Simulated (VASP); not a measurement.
OSZICAR of a VASP run on LiCl (rock salt):

**OSZICAR**
```
       N       E                     dE             d eps       ncg     rms          rms(c)
DAV:   1     0.461843942545E+02    0.46184E+02   -0.45741E+03  1062   0.113E+03
DAV:   2    -0.546509105496E+01   -0.51649E+02   -0.50223E+02  1455   0.172E+02
DAV:   3    -0.740933679415E+01   -0.19442E+01   -0.19414E+01  1289   0.396E+01
DAV:   4    -0.744958844639E+01   -0.40252E-01   -0.40211E-01  1639   0.579E+00
DAV:   5    -0.745003805842E+01   -0.44961E-03   -0.44960E-03  1384   0.553E-01    0.238E+00
DAV:   6    -0.737856286563E+01    0.71475E-01   -0.17820E-01  1184   0.243E+00    0.171E+00
DAV:   7    -0.737967267820E+01   -0.11098E-02   -0.58317E-02  1569   0.159E+00    0.923E-01
DAV:   8    -0.738394959155E+01   -0.42769E-02   -0.89661E-03  1148   0.828E-01    0.143E-01
DAV:   9    -0.738393948909E+01    0.10102E-04   -0.32126E-04  1407   0.163E-01    0.449E-02
DAV:  10    -0.738401650886E+01   -0.77020E-04   -0.11526E-04  1162   0.972E-02    0.251E-02
DAV:  11    -0.738401862927E+01   -0.21204E-05   -0.74286E-06  1620   0.241E-02    0.512E-03
DAV:  12    -0.738401902130E+01   -0.39204E-06   -0.31917E-07  1199   0.514E-03    0.420E-03
DAV:  13    -0.738401886430E+01    0.15701E-06   -0.19321E-07  1236   0.342E-03    0.446E-04
DAV:  14    -0.738401895314E+01   -0.88845E-07   -0.12032E-08   612   0.101E-03
   1 F= -.73840190E+01 E0= -.73840190E+01  d E =-.144101E-20
```

Task: Which electronic solver shows in the log?

Result: It is blocked Davidson (ALGO = Normal, or the opening steps of other solvers). The INCAR had ALGO = Normal.

Task: Can the final energy be trusted as converged?

Result: Self-consistency was reached. It stopped with EDIFF = 1E-7, NELM = 100 (PBE GGA, plane waves, VASP's PBE PAW potentials (set 64)).

The compound is LiCl in the rock salt structure. This cell was strained or had an atom moved on purpose.
